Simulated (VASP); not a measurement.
OSZICAR of a VASP run on ZrS2 (1T layered):

**OSZICAR**
```
       N       E                     dE             d eps       ncg     rms          rms(c)
DAV:   1     0.166518181564E+03    0.16652E+03   -0.12207E+04  1600   0.139E+03
DAV:   2    -0.163717429168E+02   -0.18289E+03   -0.18086E+03  2136   0.315E+02
DAV:   3    -0.252286722504E+02   -0.88569E+01   -0.88361E+01  2848   0.652E+01
DAV:   4    -0.254099375823E+02   -0.18127E+00   -0.18124E+00  2192   0.829E+00
DAV:   5    -0.254142519647E+02   -0.43144E-02   -0.43142E-02  2608   0.102E+00    0.172E+01
DAV:   6    -0.234787775078E+02    0.19355E+01   -0.85484E+00  1896   0.161E+01    0.853E+00
DAV:   7    -0.233892782106E+02    0.89499E-01   -0.62659E-01  2416   0.481E+00    0.370E+00
DAV:   8    -0.233807085851E+02    0.85696E-02   -0.85001E-02  2304   0.185E+00    0.685E-01
DAV:   9    -0.233795657941E+02    0.11428E-02   -0.92303E-03  2168   0.724E-01    0.412E-01
DAV:  10    -0.233796079273E+02   -0.42133E-04   -0.17222E-03  2488   0.326E-01    0.217E-01
DAV:  11    -0.233795529053E+02    0.55022E-04   -0.17376E-04  2072   0.977E-02    0.522E-02
DAV:  12    -0.233795558694E+02   -0.29641E-05   -0.33213E-05  2072   0.361E-02    0.257E-02
DAV:  13    -0.233795544585E+02    0.14110E-05   -0.59636E-06  2000   0.131E-02    0.903E-03
DAV:  14    -0.233795544671E+02   -0.85979E-08   -0.23130E-07  1928   0.312E-03
   1 F= -.23379554E+02 E0= -.23379554E+02  d E =-.233796E+02
       N       E                     dE             d eps       ncg     rms          rms(c)
DAV:   1    -0.233875394997E+02   -0.79850E-02   -0.71706E-01  1600   0.465E+00    0.656E-01
DAV:   2    -0.233884505128E+02   -0.91101E-03   -0.31824E-02  1872   0.112E+00    0.283E-01
DAV:   3    -0.233882516120E+02    0.19890E-03   -0.81705E-04  2584   0.194E-01    0.172E-01
DAV:   4    -0.233881826513E+02    0.68961E-04   -0.65272E-04  1928   0.153E-01    0.316E-02
DAV:   5    -0.233881760169E+02    0.66343E-05   -0.56017E-05  2024   0.494E-02    0.180E-02
DAV:   6    -0.233881732025E+02    0.28145E-05   -0.24459E-05  1880   0.278E-02    0.934E-03
DAV:   7    -0.233881731273E+02    0.75191E-07   -0.23108E-06  2144   0.989E-03    0.158E-03
DAV:   8    -0.233881731195E+02    0.77530E-08   -0.10981E-07  1256   0.227E-03
   2 F= -.23388173E+02 E0= -.23388173E+02  d E =-.861865E-02
       N       E                     dE             d eps       ncg     rms          rms(c)
DAV:   1    -0.233906073939E+02   -0.24343E-02   -0.73587E-01  1600   0.471E+00    0.668E-01
DAV:   2    -0.233914853162E+02   -0.87792E-03   -0.32378E-02  1880   0.113E+00    0.290E-01
DAV:   3    -0.233912768183E+02    0.20850E-03   -0.84939E-04  2568   0.197E-01    0.177E-01
DAV:   4    -0.233912071054E+02    0.69713E-04   -0.65776E-04  1896   0.154E-01    0.314E-02
DAV:   5    -0.233912001698E+02    0.69356E-05   -0.57398E-05  1960   0.501E-02    0.184E-02
DAV:   6    -0.233911976341E+02    0.25357E-05   -0.24137E-05  1864   0.277E-02    0.956E-03
DAV:   7    -0.233911974994E+02    0.13470E-06   -0.25366E-06  2056   0.102E-02    0.171E-03
DAV:   8    -0.233911974934E+02    0.59981E-08   -0.10323E-07  1168   0.223E-03
   3 F= -.23391197E+02 E0= -.23391197E+02  d E =-.116430E-01
       N       E                     dE             d eps       ncg     rms          rms(c)
DAV:   1    -0.233970036078E+02   -0.58061E-02   -0.25072E-01  1600   0.400E+00    0.404E-01
DAV:   2    -0.233931090459E+02    0.38946E-02   -0.17100E-02  1896   0.864E-01    0.209E-01
DAV:   3    -0.233925233117E+02    0.58573E-03   -0.13571E-03  2208   0.254E-01    0.834E-02
DAV:   4    -0.233923584152E+02    0.16490E-03   -0.35544E-04  2120   0.136E-01    0.270E-02
DAV:   5    -0.233923497468E+02    0.86685E-05   -0.39563E-05  2168   0.405E-02    0.113E-02
DAV:   6    -0.233923490299E+02    0.71685E-06   -0.36751E-06  2016   0.119E-02    0.526E-03
DAV:   7    -0.233923489959E+02    0.34033E-07   -0.83211E-07  2032   0.547E-03
   4 F= -.23392349E+02 E0= -.23392349E+02  d E =-.115150E-02
       N       E                     dE             d eps       ncg     rms          rms(c)
DAV:   1    -0.233944479609E+02   -0.20989E-02   -0.10002E-01  1600   0.253E+00    0.254E-01
DAV:   2    -0.233928855624E+02    0.15624E-02   -0.68675E-03  1904   0.545E-01    0.132E-01
DAV:   3    -0.233926518701E+02    0.23369E-03   -0.54048E-04  2208   0.161E-01    0.527E-02
DAV:   4    -0.233925856636E+02    0.66207E-04   -0.14170E-04  2120   0.858E-02    0.172E-02
DAV:   5    -0.233925821737E+02    0.34899E-05   -0.15670E-05  2144   0.256E-02    0.711E-03
DAV:   6    -0.233925818893E+02    0.28444E-06   -0.14545E-06  2032   0.745E-03    0.333E-03
DAV:   7    -0.233925818761E+02    0.13117E-07   -0.32780E-07  1792   0.344E-03
   5 F= -.23392582E+02 E0= -.23392582E+02  d E =-.138438E-02
```

Which electronic solver shows in the log?

It is blocked Davidson (ALGO = Normal, or the opening steps of other solvers). The INCAR had ALGO = Normal.

Can the final energy be trusted as converged?

The run converged. It stopped with EDIFF = 1E-7, NELM = 100, NSW = 30 and EDIFFG = -0.01 after 5 ionic steps (LDA (Ceperley-Alder, Perdew-Zunger), plane waves, VASP's LDA PAW potentials (set 64)).

The compound is ZrS2 in the 1T layered structure. This cell is one point of a volume scan, at 1.03 of the reference volume. Symmetry was kept, so distortions that lower it aren't found.
